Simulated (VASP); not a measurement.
# A VASP study of CdSnSe2 (r2SCAN + D4): structure first, properties next, part 2 of 6

Wanted: the relaxed cell of CdSnSe2 and its properties. The cell is invented: it takes the structure of a Materials Project entry for SnPbSe2 (space group 166 there), with some of its atoms replaced by other elements, volume scaled by an estimate. It may not be a known or stable phase.

VASP 6.6.1, plane waves and PAW; the level of theory is named at each step.

So far, gap on the k-mesh (eV): step 2 (rough relaxation of the start cell) 0.530.

## (3) Relaxing cell and atoms (r2SCAN + D4)

Level of this step: r2SCAN with D4; plane waves and PAW (Sn_d, Cd, Se); invented cell (VASP).

Properties are meant for the cell that this level of theory prefers, so cell and atoms are relaxed first (ISIF = 3) until forces and stress are small; EDIFFG sets the threshold.

Contents of INCAR:

```
SYSTEM = CdSnSe2
PREC = Accurate
ENCUT = 400
EDIFF = 1E-06
NELM = 100
ISMEAR = -1
SIGMA = 0.05
LREAL = .FALSE.
ALGO = Normal
METAGGA = R2SCAN
IVDW = 13
VDW_S6 = 1
VDW_S8 = 0.6018749
VDW_A1 = 0.51559235
VDW_A2 = 5.77342911
LASPH = .TRUE.
NBANDS = 25
LORBIT = 11
LWAVE = .FALSE.
LCHARG = .FALSE.
KPAR = 2
IBRION = 2
NSW = 60
ISIF = 3
EDIFFG = -0.01
```

Contents of POSCAR:

```
CdSnSe2
1.0
    2.0819458608      1.2020123740      6.6310145821
   -2.0819458608      1.2020123740      6.6310145821
    0.0000000000     -2.4040237911      6.6310145882
Sn Cd Se
1 1 2
Direct
    0.5000000000      0.5000000000      0.5000000000
    0.0000000000      0.0000000000      0.0000000000
    0.7443651324      0.7443651324      0.7443651324
    0.2556348676      0.2556348676      0.2556348676
```

Contents of KPOINTS:

```
Automatic mesh
0
Gamma
6 6 6
0 0 0
```

Potentials, in the order of the species: Sn_d, Cd and Se (PBE family, release 64).

The run is started by

```bash
mpirun -np 2 vasp_std
```

Log:

```text
[banner, memory and clock lines left out]
running    2 mpi-ranks, on    1 nodes
 distrk:  each k-point on    1 cores,    2 groups
 distr:  one band on    1 cores,    1 groups

 POSCAR found type information on POSCAR SnCdSe
 POSCAR found :  3 types and       4 ions
 [... a notice as in an earlier step ...]

 LDA part: xc-table for (None), standard interpolation
 POSCAR, INCAR and KPOINTS ok, starting setup
 FFT: planning ... GRIDC
 FFT: planning ... GRID_SOFT
 FFT: planning ... GRID
 WAVECAR not read
 entering main loop
       N       E                     dE             d eps       ncg     rms          rms(c)
DAV:   1     0.233555969508E+03    0.23356E+03   -0.16363E+04  1635   0.150E+03
DAV:   2    -0.514965389841E+02   -0.28505E+03   -0.27737E+03  1641   0.411E+02
DAV:   3    -0.828556541849E+02   -0.31359E+02   -0.30913E+02  2054   0.129E+02
DAV:   4    -0.837647792921E+02   -0.90913E+00   -0.90799E+00  1749   0.228E+01
DAV:   5    -0.837829284465E+02   -0.18149E-01   -0.18147E-01  2138   0.350E+00    0.628E+00
DAV:   6    -0.755140743301E+02    0.82689E+01   -0.47332E+00  1757   0.267E+01    0.790E+00
DAV:   7    -0.754877924744E+02    0.26282E-01   -0.41705E-01  1873   0.475E+00    0.514E+00
DAV:   8    -0.755049459315E+02   -0.17153E-01   -0.13683E-01  1814   0.332E+00    0.136E+00
DAV:   9    -0.755132086305E+02   -0.82627E-02   -0.26929E-02  1944   0.116E+00    0.245E-01
DAV:  10    -0.755128151162E+02    0.39351E-03   -0.52903E-03  1685   0.622E-01    0.165E-01
DAV:  11    -0.755128509823E+02   -0.35866E-04   -0.55631E-04  1818   0.266E-01    0.375E-02
DAV:  12    -0.755128757103E+02   -0.24728E-04   -0.42902E-05  1866   0.576E-02    0.206E-02
DAV:  13    -0.755128785351E+02   -0.28249E-05   -0.11656E-05  1757   0.274E-02    0.484E-03
DAV:  14    -0.755128787850E+02   -0.24985E-06   -0.64083E-07  1068   0.802E-03
   1 F= -.76064657E+02 E0= -.76063983E+02  d E =-.760647E+02
 curvature:   0.00 expect dE= 0.000E+00 dE for cont linesearch  0.000E+00
 trial: gam= 0.00000 g(F)=  0.334E-04 g(S)=  0.738E-03 ort = 0.000E+00 (trialstep = 0.100E+01)
 search vector abs. value=  0.771E-03
 bond charge predicted
       N       E                     dE             d eps       ncg     rms          rms(c)
DAV:   1    -0.755149806502E+02   -0.21021E-02   -0.10969E-01  1935   0.321E+00    0.390E-01
DAV:   2    -0.755125944812E+02    0.23862E-02   -0.65931E-03  1918   0.988E-01    0.170E-01
DAV:   3    -0.755121184466E+02    0.47603E-03   -0.81029E-04  1977   0.326E-01    0.107E-01
DAV:   4    -0.755120243024E+02    0.94144E-04   -0.17075E-04  2421   0.161E-01    0.180E-02
DAV:   5    -0.755120264446E+02   -0.21422E-05   -0.24781E-05  2304   0.418E-02    0.770E-03
DAV:   6    -0.755120269642E+02   -0.51958E-06   -0.17574E-06  1050   0.118E-02
   2 F= -.76065231E+02 E0= -.76064520E+02  d E =-.573713E-03
[...]
3 F= -.76065313E+02 E0= -.76064588E+02  d E =-.656244E-03
[...]
4 F= -.76065585E+02 E0= -.76064870E+02  d E =-.271928E-03
[...]
5 F= -.76065500E+02 E0= -.76064791E+02  d E =-.186770E-03
 curvature:  -0.36 expect dE=-0.297E-04 dE for cont linesearch -0.583E-05
 ZBRENT: interpolating
 opt :   1.5293  next Energy=   -76.065517 (dE=-0.204E-03)
 bond charge predicted
       N       E                     dE             d eps       ncg     rms          rms(c)
DAV:   1    -0.755133941692E+02    0.14132E-04   -0.87411E-03  1783   0.814E-01    0.985E-02
DAV:   2    -0.755132404955E+02    0.15367E-03   -0.40672E-04  1899   0.249E-01    0.470E-02
DAV:   3    -0.755132055247E+02    0.34971E-04   -0.54750E-05  1972   0.883E-02    0.277E-02
DAV:   4    -0.755132003593E+02    0.51655E-05   -0.11528E-05  2328   0.455E-02    0.500E-03
DAV:   5    -0.755132008488E+02   -0.48949E-06   -0.23398E-06  1123   0.122E-02
   6 F= -.76065614E+02 E0= -.76064902E+02  d E =-.300296E-03
 curvature:  -1.05 expect dE=-0.262E-04 dE for cont linesearch -0.125E-07
 trial: gam= 0.17780 g(F)=  0.456E-07 g(S)=  0.249E-04 ort = 0.258E-05 (trialstep = 0.117E+01)
 search vector abs. value=  0.435E-04
 reached required accuracy - stopping structural energy minimisation
```

Wall time 7.3 min (2 MPI ranks of Intel Xeon 6975P-C (Granite Rapids), shared host); peak memory 0.72 GiB.

Parts of OUTCAR (step 3):

```text
  LATTYP: Found a trigonal (rhomboedric) cell.
 ALAT       =     7.0533457807
 COS(alpha) =     0.8257476895

The static configuration has the point symmetry D_3d.

 Found     32 irreducible k-points:

   k-points           NKPTS =     32   k-points in BZ     NKDIM =     32   number of bands    NBANDS=     25

   dimension x,y,z NGX =    48 NGY =   48 NGZ =   48
   dimension x,y,z NGXF=    96 NGYF=   96 NGZF=   96

   ENCUT  =  400.0 eV  29.40 Ry    5.42 a.u.  11.50 11.50 11.50*2*pi/ulx,y,z

   NELECT =      38.0000    total number of electrons

 E-fermi :   4.6910

 k-point     1 :       0.0000    0.0000    0.0000
  band No.  band energies     occupation
    ...
     15       2.4760      2.00000
     16       2.4760      2.00000
     17       2.4775      2.00000
     18       2.9212      2.00000
     19       2.9212      2.00000
     20       5.8360      0.00000
     21       6.9632      0.00000
     22       6.9632      0.00000
     23       8.0279      0.00000
     24      11.4168      0.00000
    ...

 k-point     2 :       0.1667   -0.0000    0.0000
  band No.  band energies     occupation
    ...
     15       1.3685      2.00000
     16       2.2881      2.00000
     17       2.4754      2.00000
     18       2.5327      2.00000
     19       4.0562      1.99999
     20       5.7098      0.00000
     21       7.0948      0.00000
     22       7.5322      0.00000
     23       8.9278      0.00000
     24      10.1587      0.00000
    ...

  DFT-D4 for vdW energy calculation

  Edisp (eV):   -0.55241

  Total      -0.03170    -0.03170    -0.00755     0.00000    -0.00000     0.00000
  in kB      -0.51069    -0.51069    -0.12159     0.00000    -0.00000     0.00000
  external pressure =       -0.38 kB  Pullay stress =        0.00 kB

  energy-cutoff  :      400.00
  volume of cell :       99.45
      direct lattice vectors                 reciprocal lattice vectors
     2.075127643  1.198075874  6.666654237     0.240949033  0.139111983  0.050000087
    -2.075127643  1.198075874  6.666654237    -0.240949033  0.139111983  0.050000087
     0.000000000 -2.396150790  6.666654243     0.000000000 -0.278223967  0.050000107

 POSITION                                       TOTAL-FORCE (eV/Angst)
 -----------------------------------------------------------------------------------
      0.00000      0.00000      9.99998         0.000000      0.000000      0.000000
      0.00000      0.00000      0.00000         0.000000      0.000000      0.000000
      0.00000      0.00000     14.88988        -0.000000     -0.000000     -0.000688
      0.00000      0.00000      5.11008         0.000000      0.000000      0.000688
 -----------------------------------------------------------------------------------
    total drift:                               -0.000000     -0.000000     -0.000000

  FREE ENERGIE OF THE ION-ELECTRON SYSTEM (eV)
  ---------------------------------------------------
  free  energy   TOTEN  =       -76.0656135762 eV

  energy  without entropy=      -76.0641903239  energy(sigma->0) =      -76.06490195

 total charge
# of ion       s       p       d       tot
------------------------------------------
    1        1.389   0.663   9.992  12.043
    2        0.390   0.233   9.583  10.206
    3        1.462   2.394   0.023   3.879
    4        1.462   2.394   0.023   3.879
--------------------------------------------------
tot          4.702   5.684  19.622  30.007

[... 2 parts as in an earlier step ...]

[... 7 further parts left out ...]
```

CONTCAR:

```
CdSnSe2
   1.00000000000000
     2.0751276432957524    1.1980758744827209    6.6666542373477329
    -2.0751276432957524    1.1980758744827209    6.6666542373477329
     0.0000000000000000   -2.3961507899536350    6.6666542425312256
  Sn              Cd              Se
     1     1     2
Direct
     0.5000000000000000    0.5000000000000000    0.5000000000000000
     0.0000000000000000    0.0000000000000000    0.0000000000000000
     0.7444954558953100    0.7444954558953100    0.7444954558952663
     0.2555045441046902    0.2555045441046902    0.2555045441047337
```

Step by step:

```tsv
step	energy less that of the first step (eV)	largest force (eV/Å)	pressure (GPa)	volume (Å³)
1	0.0000	0.0186	-0.12	99.57
2	-0.0006	0.0130	0.03	99.29
3	-0.0007	0.0108	0.13	99.18
4	-0.0009	0.0024	0.01	99.37
5	-0.0008	0.0036	-0.08	99.51
6	-0.0010	0.0007	-0.04	99.45
```

```tsv
conventional cell, symmetrised	before	after	change
a (Å)	4.164	4.150	-0.3 %
b (Å)	4.164	4.150	-0.3 %
c (Å)	19.893	20.000	+0.5 %
volume (Å³/atom)	24.89	24.86	-0.1 %
```

Final coordinates:

```xyz
4
Lattice="2.0751 1.1981 6.6667 -2.0751 1.1981 6.6667 0.0000 -2.3962 6.6667" Properties=species:S:1:pos:R:3 pbc="T T T"
Sn    0.0000    0.0000   10.0000
Cd    0.0000    0.0000    0.0000
Se    0.0000    0.0000   14.8899
Se    0.0000    0.0000    5.1101
```

Numbers from this step:

- irreducible k-points: 32
- free energy (TOTEN): -76.0656 eV
- energy at zero smearing: -76.0649 eV
- Fermi energy: 4.691 eV
- pressure: -0.03810 GPa
- valence top at k: 0.5, 0.5, 0.5
- conduction bottom at k: 0.5, 0, 0
- least direct gap at k: 0.5, 0.5, 0.5
- SCF cycles over all ionic steps: 42
- gap on the k-mesh: 0.1302 eV
- least direct gap on the k-mesh: 0.6306 eV

It ends with a largest force of 0.001 eV/Å and a pressure of -0.04 GPa.

(Continued in part 3 of 6.)

[Lines on the potential files, build, host, timing and source positions are cut from VASP's logs without a mark.]

[Logs are printed without paths, hosts, clocks, repeated set-up lines and the standing remarks that a program may print on its own settings, such as how far it seeks lower states.]

[Hosts, paths, dates, database ids (printed as entryN), source tags and the programs' standing remarks are cut or masked in the printed files.]

[A measured line is paired with the nearest computed mode of its activity, which favours agreement.]

[In band tables of VASP the shares of atoms and orbitals are scaled to a sum of 1 inside the atoms' spheres.]
